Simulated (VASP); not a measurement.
These are r2SCAN meta-GGA, VASP's PBE PAW potentials (set 64) (plane waves; VASP) values and carry that method's errors.

A VASP calculation is set up with these files.

### INCAR
```
SYSTEM = WN
PREC = Accurate
ENCUT = 520
EDIFF = 1E-7
NELM = 100
ALGO = Normal
LREAL = .FALSE.
LASPH = .TRUE.
ISMEAR = -5
METAGGA = R2SCAN
LMIXTAU = .TRUE.
LMAXMIX = 6
LWAVE = .FALSE.
LCHARG = .FALSE.
LORBIT = 11
NEDOS = 601
ISIF = 2
```

KPOINTS_OPT:
```
k-points along high-symmetry lines
6
Line-mode
Reciprocal
  0.000000   0.000000   0.000000 ! GAMMA
  0.500000   0.000000   0.000000 ! M

  0.500000   0.000000   0.000000 ! M
  0.333333   0.333333   0.000000 ! K

  0.333333   0.333333   0.000000 ! K
  0.000000   0.000000   0.000000 ! GAMMA

  0.000000   0.000000   0.000000 ! GAMMA
  0.000000   0.000000   0.500000 ! A

  0.000000   0.000000   0.500000 ! A
  0.500000   0.000000   0.500000 ! L

  0.500000   0.000000   0.500000 ! L
  0.333333   0.333333   0.500000 ! H

  0.333333   0.333333   0.500000 ! H
  0.000000   0.000000   0.500000 ! A

  0.500000   0.000000   0.500000 ! L
  0.500000   0.000000   0.000000 ! M

  0.333333   0.333333   0.500000 ! H
  0.333333   0.333333   0.000000 ! K
```

### KPOINTS
```
Automatic mesh
0
Gamma
16 16 14
```

### POSCAR
```
WN
1
    2.8574991046    -0.0000000000     0.0000000000
   -1.4287495523     2.4746667747    -0.0000000000
    0.0000000000    -0.0000000000     2.8985029142
W N
1 1
Direct
  0.0000000000   1.0000000000   0.5000000000
  0.6666670000   0.3333330000   0.0000000000
```

POTCAR, in this order: W_sv N (PBE.64 set). Program: vasp_std.

Problem. What will the output report for the number of irreducible k-points (NKPTS), number of bands (NBANDS), largest plane-wave count, number of space-group operations, FFT grid (NGX, NGY, NGZ)?

Solution. 
```yaml
number of irreducible k-points (NKPTS): 240
number of bands (NBANDS): 13
largest_plane_wave_count: 564
number_of_space_group_operations: 12
FFT grid (NGX, NGY, NGZ): 24 × 24 × 24
```

The structure comes from a computed database's WN entry (P-6m2); how it stands against other phases isn't given here. It was relaxed first. The electron count is odd and the run is not spin-polarised, which forces a metal.
